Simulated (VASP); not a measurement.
Given:

```yaml
crystal:
  lattice:
    - [0.00000, 2.29000, 2.29000]
    - [2.29000, 0.00000, 2.29000]
    - [2.29000, 2.29000, 0.00000]
  atoms:
    - { symbol: Zr, position: [0.00000, 0.00000, 0.00000] }
    - { symbol: N, position: [0.50000, 0.50000, 0.50000] }
```

Calculation: PBE GGA, VASP's PBE PAW potentials (set 64) (plane waves; VASP). Numerical set-up: 520 eV cut-off, 3×3×3 Monkhorst-Pack mesh, first-order Methfessel-Paxton smearing of 0.10 eV, potentials Zr_sv N.

### Question
Give the stress tensor in GPa (positive for a compressed cell).

### Answer

```
4.85  0.00  0.00
0.00  4.85  0.00
0.00  0.00  4.85
```
The pressure is its mean diagonal, 4.85 GPa.

The compound is ZrN in the rock salt structure. The cell was not relaxed at this level. The k-mesh is coarse (spacing up to 0.79 per Å, 2π included), so the numbers may not be converged in it. The run is one of a series of settings (KPOINTS 3×3×3 Monkhorst-Pack mesh against the base run), some of them coarse on purpose. The electron count is odd and the run is not spin-polarised, which forces a metal.
